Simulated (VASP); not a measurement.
Here is a VASP 6.6.1 calculation.

INCAR

```
SYSTEM = Si
PREC = Accurate ; ENCUT = 520
EDIFF = 1E-6 ; ISMEAR = -1
SIGMA = 0.1 ; LREAL = .FALSE.
LASPH = .TRUE. ; NELM = 60
ALGO = Normal ; ISIF = 2
LWAVE = .FALSE. ; LCHARG = .FALSE.
GGA = PS ; NBANDS = 13
```

KPOINTS

```
regular mesh
0
G
  9 9 14
  0 0 0
```

Contents of POSCAR:

```
Si
1.0
    4.4891166263      0.0000000000      0.0000000000
   -2.2445583132      3.8876890389      0.0000000000
    0.0000000000      0.0000000000      2.5797862636
Si
3
Direct
    1.0000000000      1.0000000000      0.0000000000
    0.3333333333      0.6666666667      0.5000000000
    0.6666666667      0.3333333333      0.5000000000
```

Potentials or basis: VASP PAW PBE potentials, release 64 (Si).

Launch:

```sh
$ cat potpaw_PBE.64/Si/POTCAR > POTCAR
$ mpirun -np 1 vasp_std > vasp.out
```

(1) Estimate the band gap on the k mesh.

(2) What does it give for the pressure?

Results:

(1) none (metal or under the smearing width).

(2) -3.6 GPa.

Caveat: the PAW data sets were made with another functional, which shifts forces and pressure a little.

Cost: the PBEsol single point behind this (3 atoms in its input) needed 25 s (wall time) on one MPI rank of AMD EPYC 9R45 (Zen 5). The host was shared, so the time is rough.
